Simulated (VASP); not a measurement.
# LaS (Pm-3m) in VASP: further runs

LaS is run at these levels: r2SCAN; tasks: single point.

All numbers are computed with VASP 6.6.1; they aren't measurements. Logs are shortened: lines on timing, memory, paths and dates and some standing lists are left out, and cuts for length are marked.

**1. The cell of the first run**

The structure is cubic, space group Pm-3m (No. 221). The conventional cell has a = 3.269 Å, b = 3.269 Å, c = 3.269 Å, α = 90.00°, β = 90.00°, γ = 90.00°. Within 3.7 Å of La (site symmetry m-3m) lie 8 S at 2.83 Å and 6 La at 3.27 Å. Within 3.7 Å of S (site symmetry m-3m) lie 8 La at 2.83 Å and 6 S at 3.27 Å.

**2. Single point, r2SCAN (17.47 Å³/atom)**

POSCAR reads:

```
LaS
1.0
    3.2692241649      0.0000000000      0.0000000000
    0.0000000000      3.2692241649      0.0000000000
    0.0000000000      0.0000000000      3.2692241649
La S
1 1
Direct
    0.0000000000      0.0000000000      0.0000000000
    0.5000000000      0.5000000000      0.5000000000
```

INCAR.step1 reads:

```
SYSTEM = LaS
PREC = Accurate
ENCUT = 520
ISMEAR = 0
SIGMA = 0.05
LREAL = .FALSE.
LASPH = .TRUE.
NELM = 80
NBANDS = 16
GGA = PE
ALGO = Normal
EDIFF = 1E-4
LWAVE = .TRUE.
LCHARG = .FALSE.
```

INCAR.step2 reads:

```
SYSTEM = LaS
PREC = Accurate
ENCUT = 520
EDIFF = 1E-6
ISMEAR = 0
SIGMA = 0.05
LREAL = .FALSE.
LASPH = .TRUE.
NELM = 80
ALGO = Normal
ISIF = 2
LWAVE = .FALSE.
LCHARG = .FALSE.
METAGGA = R2SCAN
LMIXTAU = .TRUE.
NBANDS = 16
ISTART = 1
```

KPOINTS reads:

```
regular mesh
0
G
  14 14 14
  0 0 0
```

Potentials or basis: VASP PAW PBE potentials, release 64 (La, S).

On the command line:

```
$ cat potpaw_PBE.64/La/POTCAR potpaw_PBE.64/S/POTCAR > POTCAR
$ cp INCAR.step1 INCAR
$ mpirun -np 1 vasp_std > vasp.out
$ cp INCAR.step2 INCAR
$ mpirun -np 1 vasp_std > vasp.out
```

OUTCAR:

```text
SYSTEM = LaS
   PREC = Accurate
   ENCUT = 520
   EDIFF = 1E-6
   ISMEAR = 0
   LREAL = .FALSE.
   LASPH = .TRUE.
   NELM = 80
   ISIF = 2
   METAGGA = R2SCAN
   ISTART = 1

 ion  position               nearest neighbor table
   1  0.000  0.000  0.000-   2 2.83   2 2.83   2 2.83   2 2.83   2 2.83   2 2.83   2 2.83   2 2.83

   2  0.500  0.500  0.500-   1 2.83   1 2.83   1 2.83   1 2.83   1 2.83   1 2.83   1 2.83   1 2.83

  LATTYP: Found a simple cubic cell.
 ALAT       =     3.2692241649

  Lattice vectors:

 A1 = (   3.2692241649,   0.0000000000,   0.0000000000)
 A2 = (   0.0000000000,   3.2692241649,   0.0000000000)
 A3 = (   0.0000000000,   0.0000000000,   3.2692241649)

Analysis of symmetry for initial positions (statically):
=====================================================================
 Subroutine PRICEL returns:
 Original cell was already a primitive cell.

 Routine SETGRP: Setting up the symmetry group for a
 simple cubic supercell.

 Subroutine GETGRP returns: Found 48 space group operations
 (whereof 48 operations were pure point group operations)
 out of a pool of 48 trial point group operations.

The static configuration has the point symmetry O_h .

Analysis of symmetry for dynamics (positions and initial velocities):
=====================================================================
 Subroutine PRICEL returns:
 Original cell was already a primitive cell.

 Routine SETGRP: Setting up the symmetry group for a
 simple cubic supercell.

 Subroutine GETGRP returns: Found 48 space group operations
 (whereof 48 operations were pure point group operations)
 out of a pool of 48 trial point group operations.

The dynamic configuration has the point symmetry O_h .

 Subroutine INISYM returns: Found 48 space group operations
 (whereof 48 operations are pure point group operations),
 and found     1 'primitive' translations

----------------------------------------------------------------------------------------

                                     Primitive cell

  volume of cell :      34.9409

  direct lattice vectors                    reciprocal lattice vectors
     3.269224165  0.000000000  0.000000000     0.305882971  0.000000000  0.000000000
     0.000000000  3.269224165  0.000000000     0.000000000  0.305882971  0.000000000
     0.000000000  0.000000000  3.269224165     0.000000000  0.000000000  0.305882971

  length of vectors
     3.269224165  3.269224165  3.269224165     0.305882971  0.305882971  0.305882971
[... 80 lines left out ...]
   NELM   =     80;   NELMIN=  2; NELMDL=  0     # of ELM steps
   EDIFF  = 0.1E-05   stopping-criterion for ELM
   LREAL  =      F    real-space projection
   EDIFFG = 0.1E-04   stopping-criterion for IOM
   NSW    =      0    number of steps for IOM
   IBRION =     -1    ionic relax: 0-MD 1-quasi-New 2-CG
   NFREE  =      0    steps in history (QN), initial steepest desc. (CG)
   ISIF   =      2    stress and relaxation
   ISYM   =      2    0-nonsym 1-usesym 2-fastsym
   POTIM  = 0.5000    time-step for ionic-motion
   TEBEG  =    0.0;   TEEND  =   0.0 temperature during run
   PSTRESS=    0.0 pullay stress
   NELECT =      17.0000    total number of electrons
   NUPDOWN=      -1.0000    fix difference up-down
   EMIN   =  10.00;   EMAX   =-10.00  energy-range for DOS
   EFERMI =   0.00;   METHOD = LEGACY
   ISMEAR =     0;   SIGMA  =   0.05  broadening in eV -4-tet -1-fermi 0-gaus
   EFERMI_NEDOS =   21; number of points for ismear=-14 and -15
   IALGO  =     38    algorithm
   IMIX   =      4    mixing-type and parameters
     AMIX     =   0.40;   BMIX     =  1.00
     AMIX_MAG =   1.60;   BMIX_MAG =  1.00
  volume/ion in A,a.u.               =      17.47       117.90
  Fermi-wavevector in a.u.,A,eV,Ry     =   1.287596  2.433204 22.557162  1.657905
  Thomas-Fermi vector in A             =   2.419601
   LORBIT       =      0    0 simple, 1 ext, 2 COOP (PROOUT), +10 PAW based schemes
   METAGGA = R2SCAN    functional components
   LHFCALC =     F    Hartree Fock is set to
   AEXX    =    0.0000 exact exchange contribution
   IVDW    =     0    specifies the selected vdW correction
   LEPSILON=     F    determine dielectric tensor
   LRPA    =     F    only Hartree local field effects (RPA)
 non-spin polarized calculation
 Gauss-broadening in eV      SIGMA  =   0.05
  energy-cutoff  :      520.00
  volume of cell :       34.94
 maximum number of plane-waves:       968
   NGX = 13   NGY = 13   NGZ = 13

 number of electron      16.9999999 magnetization

 Free energy of the ion-electron system (eV)
  ---------------------------------------------------
  ext. energy  EPLUGINS =         0.00000000
  ---------------------------------------------------
  free energy    TOTEN  =       -40.91216840 eV

  energy without entropy =      -40.91054871  energy(sigma->0) =      -40.91135855

 E-fermi :  13.7388     XC(G=0): -12.6074

 val. band max:       13.7326118600   @ k =   0.2857   0.2857   0.0000
 cond. band min:      13.7567129207   @ k =   0.3571   0.3571   0.0000
 fundamental gap:      0.0241010606
 Fermi energy:        13.7387941850

 k-point     1 :       0.0000    0.0000    0.0000
  band No.  band energies     occupation
      1     -20.6191      2.00000
      2      -2.9958      2.00000
      3      -2.9958      2.00000
      4      -2.9958      2.00000
      5      -2.0027      2.00000
      6      10.9745      2.00000
[... 433 lines left out ...]
      3      -3.8998      2.00000
      4      -2.5511      2.00000
      5       0.2365      2.00000
      6       7.6185      2.00000
[... 8 lines left out ...]
     15      16.7900      0.00000
     16      17.1349      0.00000

 [... further k-points ...]

------------------------ aborting loop because EDIFF is reached ----------------------------------------

  FORCE on cell =-STRESS in cart. coord.  units (eV):
  Direction    XX          YY          ZZ          XY          YZ          ZX
  --------------------------------------------------------------------------------------
  -------------------------------------------------------------------------------------
  Total        8.6025943      8.6025943      8.6025943     -0.0000000     -0.0000000     -0.0000000
  in kB      394.4626832    394.4626832    394.4626832     -0.0000000     -0.0000000     -0.0000000
  external PRESSURE =     394.4626832 kB  Pullay stress =       0.0000000 kB

 VOLUME and BASIS-vectors are now :
 -----------------------------------------------------------------------------
  energy-cutoff  :      520.00
  volume of cell :       34.94
      direct lattice vectors                 reciprocal lattice vectors
     3.269224165  0.000000000  0.000000000     0.305882971  0.000000000  0.000000000
     0.000000000  3.269224165  0.000000000     0.000000000  0.305882971  0.000000000
     0.000000000  0.000000000  3.269224165     0.000000000  0.000000000  0.305882971

 POSITION                                       TOTAL-FORCE (eV/Angst)
 -----------------------------------------------------------------------------------
      0.00000      0.00000      0.00000         0.000000      0.000000      0.000000
      1.63461      1.63461      1.63461         0.000000      0.000000      0.000000
 -----------------------------------------------------------------------------------
    total drift:                                0.000000      0.000000      0.000000

  FREE ENERGIE OF THE ION-ELECTRON SYSTEM (eV)
  ---------------------------------------------------
  free  energy   TOTEN  =       -40.9121684007 eV

  energy  without entropy=      -40.9105487071  energy(sigma->0) =      -40.91135855
```

OUTCAR.step1:

```text
SYSTEM = LaS
   PREC = Accurate
   ENCUT = 520
   ISMEAR = 0
   LREAL = .FALSE.
   LASPH = .TRUE.
[... 678 lines left out ...]
      0.00000      0.00000      0.00000         0.000000      0.000000      0.000000
      1.63461      1.63461      1.63461         0.000000      0.000000      0.000000
 -----------------------------------------------------------------------------------
    total drift:                               -0.000000      0.000000     -0.000000

  FREE ENERGIE OF THE ION-ELECTRON SYSTEM (eV)
  ---------------------------------------------------
  free  energy   TOTEN  =       -11.7195198405 eV

  energy  without entropy=      -11.7178251891  energy(sigma->0) =      -11.71867251
```

OSZICAR.step1:

```text
N       E                     dE             d eps       ncg     rms          rms(c)
DAV:   1     0.120800448674E+03    0.12080E+03   -0.61946E+03  4176   0.154E+03
DAV:   2     0.215043727738E+01   -0.11865E+03   -0.10193E+03  4336   0.225E+02
DAV:   3    -0.110675966819E+02   -0.13218E+02   -0.12672E+02  5512   0.910E+01
DAV:   4    -0.117587670899E+02   -0.69117E+00   -0.66627E+00  6320   0.180E+01
DAV:   5    -0.117810801214E+02   -0.22313E-01   -0.22303E-01  5384   0.292E+00    0.822E+00
DAV:   6    -0.117243205977E+02    0.56760E-01   -0.11314E-01  6128   0.218E+00    0.516E+00
DAV:   7    -0.117172494010E+02    0.70712E-02   -0.77844E-02  4888   0.214E+00    0.642E-01
DAV:   8    -0.117194795857E+02   -0.22302E-02   -0.73420E-03  6624   0.680E-01    0.204E-01
DAV:   9    -0.117195312347E+02   -0.51649E-04   -0.13356E-03  5912   0.261E-01    0.132E-01
DAV:  10    -0.117195198405E+02    0.11394E-04   -0.52777E-05  2648   0.959E-02
   1 F= -.11719520E+02 E0= -.11718673E+02  d E =-.169465E-02
```

It took 61 s on 1 thread of Intel Xeon 6975P-C (Granite Rapids), shared host; peak memory 0.21 GiB.

Results:

```yaml
Free_energy: -40.9122 eV
Pressure: 39.4 GPa
Band_gap_on_the_k_mesh: zero (an odd number of electrons rules out a gap without spin polarisation)
```

Caveat: the cell stands under pressure; the PAW data sets were made with another functional, which shifts forces and pressure a little; spin-orbit coupling is left out, which moves the levels of the heavy elements.

**3. Single point, r2SCAN (18.39 Å³/atom)**

This run uses another cell than the first one, of 18.39 Å³/atom.

POSCAR reads:

```
LaS
1.0
    3.3256011778      0.0000000000      0.0000000000
    0.0000000000      3.3256011778      0.0000000000
    0.0000000000      0.0000000000      3.3256011778
La S
1 1
Direct
    0.0000000000      0.0000000000      0.0000000000
    0.5000000000      0.5000000000      0.5000000000
```

Changes to INCAR.step1 since step 2:

```diff
@@ -7,3 +7,3 @@
 LASPH = .TRUE.
-NELM = 80
+NELM = 60
 NBANDS = 16
```

Changes to INCAR.step2 since step 2:

```diff
@@ -8,3 +8,3 @@
 LASPH = .TRUE.
-NELM = 80
+NELM = 60
 ALGO = Normal
```

KPOINTS is that of step 2.

Potentials or basis: VASP PAW PBE potentials, release 64 (La, S).

On the command line:

```
$ cat potpaw_PBE.64/La/POTCAR potpaw_PBE.64/S/POTCAR > POTCAR
$ cp INCAR.step1 INCAR
$ mpirun -np 1 vasp_std > vasp.out
$ cp INCAR.step2 INCAR
$ mpirun -np 1 vasp_std > vasp.out
```

Wall time 2.1 min (1 thread of Intel Xeon 6975P-C (Granite Rapids), shared host); peak memory 0.24 GiB.

The run converged. Its results:

```
Free energy            : -41.3028 eV
Pressure               : 28.9 GPa
Band gap on the k mesh : zero (an odd number of electrons rules out a gap without spin polarisation)
```

Levels at points of the mesh, in eV from the Fermi level:
```csv
k point,band 6,band 7,band 8,band 9,band 10,band 11
"(0.00, 0.00, 0.00)",-2.78,-2.78,-2.78,-2.54,-2.54,2.39
"(0.50, 0.00, 0.00)",-7.09,-4.21,-4.21,-0.90,0.87,2.18
"(0.50, 0.50, 0.00)",-4.54,-4.54,-3.10,-0.68,1.62,1.62
"(0.50, 0.50, 0.50)",-7.69,-7.69,-7.69,2.53,2.53,2.53
```

Caveat: the cell stands under pressure; the PAW data sets were made with another functional, which shifts forces and pressure a little; spin-orbit coupling is left out, which moves the levels of the heavy elements.

(Part 1 of 2 ends here.)
